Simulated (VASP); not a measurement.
BaS2 (space group C2/c): the band gap from VASP (plane waves, PAW) at several levels of theory. Gaps are without spin-orbit coupling. Each level names its cell: its own relaxed one, PBE's, or the starting one. A gap is the smallest over the k-mesh and a band path; hybrids may have named points in place of the path, and GW has the mesh alone.

```tsv
level	band gap (eV)
PBEsol (own cell)	1.46
r2SCAN (own cell)	1.97
```

The cell of the PBEsol (own cell) run:

```xyz
6
Lattice="4.5604 -2.3703 -0.0100 4.5604 2.3703 -0.0100 -4.1720 0.0000 7.9702" Properties=species:S:1:pos:R:3 pbc="T T T"
Ba     3.5174     1.6999     1.9826
Ba     1.4314    -1.6999     5.9677
S     -0.9767    -0.6802     7.7931
S      5.9255     0.6802     0.1571
S      3.8395    -0.6802     4.1422
S      1.1093     0.6802     3.8080
```

Only levels that ran to the end are used. Left out are those held back, those with too coarse a band path, GW runs whose mesh misses a band edge, hybrids' fits of cells that aren't cubic and levels without matching references; a question may draw on a part of the rest.

The structure comes from a computed database's BaS2 entry (C2/c); how it stands against other phases isn't given here.
